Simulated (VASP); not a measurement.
Calculation: rev-vdW-DF2, VASP's PBE PAW potentials (set 64) (plane waves; VASP). For the first row: Numerical set-up: 520 eV cut-off, 13×13×13 Γ-centred mesh, first-order Methfessel-Paxton smearing of 0.10 eV, potentials Al Fe.

| system | energy (eV/atom) |
|---|---|
| FeAl (CsCl type) | -4.7481 |
| Al (fcc) | -2.6314 |
| Fe (bcc) | -6.1618 |

FeAl was run as non-magnetic (no magnetic state was tried). The references are the elements' solids at the same level, with Fe ferromagnetic and Al non-magnetic; no temperature or zero-point terms are added.

What is the formation energy per atom of FeAl?

The references average (1×(-2.6314) + 1×(-6.1618))/2 = -4.3966 eV, so the formation energy is -4.7481 − (-4.3966) = -0.351 eV/atom.
